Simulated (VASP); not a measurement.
VASP input:

**KPOINTS**
```
Automatic mesh
0
Gamma
10 10 6
0 0 0
```

**INCAR**
```
SYSTEM = Hf
PREC = Accurate
ENCUT = 400
EDIFF = 1E-6
NELM = 100
ALGO = Normal
LREAL = .FALSE.
LASPH = .TRUE.
ISMEAR = 1
SIGMA = 0.1
GGA = PE
LMAXMIX = 6
LWAVE = .FALSE.
LCHARG = .FALSE.
ISIF = 2
```

**POSCAR**
```
Hf
1
    1.5949761498    -2.7626477059     0.0000000000
    1.5949816371     2.7626083945     0.0000000000
    0.0000000000     0.0000000000     5.0500551350
Hf
2
Direct
  0.3333330000   0.6666670000   0.2500000000
  0.6666670000   0.3333330000   0.7500000000
```

POTCAR, in this order: Hf_pv (PBE.64 set). Program: vasp_std.

Question: One choice in this input is risky. Which, and does it do harm here?

Answer: The risk: the lattice vectors carry noise near SYMPREC. Here it costs symmetry: VASP finds 8 operations instead of 24, and so has 124 irreducible k-points to compute instead of 56. The results are practically unharmed: the run (PBE GGA, plane waves, VASP's PBE PAW potentials (set 64)) converges to nearly the same energy and pressure as with clean lattice vectors.
OSZICAR:
```
       N       E                     dE             d eps       ncg     rms          rms(c)
DAV:   1     0.404325747772E+02    0.40433E+02   -0.10353E+04  3544   0.112E+03
DAV:   2    -0.188269444029E+02   -0.59260E+02   -0.58131E+02  4378   0.238E+02
DAV:   3    -0.205371617530E+02   -0.17102E+01   -0.16796E+01  4702   0.283E+01
DAV:   4    -0.205523273747E+02   -0.15166E-01   -0.15151E-01  4036   0.336E+00
DAV:   5    -0.205525748786E+02   -0.24750E-03   -0.24748E-03  4820   0.339E-01    0.654E+01
DAV:   6    -0.200349638906E+02    0.51761E+00   -0.49615E-01  3682   0.545E+00    0.389E+01
DAV:   7    -0.198531969529E+02    0.18177E+00   -0.84678E-01  3724   0.681E+00    0.198E+00
DAV:   8    -0.198429812474E+02    0.10216E-01   -0.56477E-02  3856   0.182E+00    0.462E-01
DAV:   9    -0.198431100084E+02   -0.12876E-03   -0.12766E-03  4834   0.287E-01    0.215E-01
DAV:  10    -0.198430912178E+02    0.18791E-04   -0.40230E-05  4060   0.520E-02    0.176E-01
DAV:  11    -0.198430959607E+02   -0.47429E-05   -0.52860E-06  4462   0.200E-02    0.954E-03
DAV:  12    -0.198430960940E+02   -0.13336E-06   -0.69540E-07  2582   0.661E-03
   1 F= -.19843096E+02 E0= -.19842677E+02  d E =-.125663E-02
```

The compound is Hf in the hcp structure. The cell was not relaxed at this level.
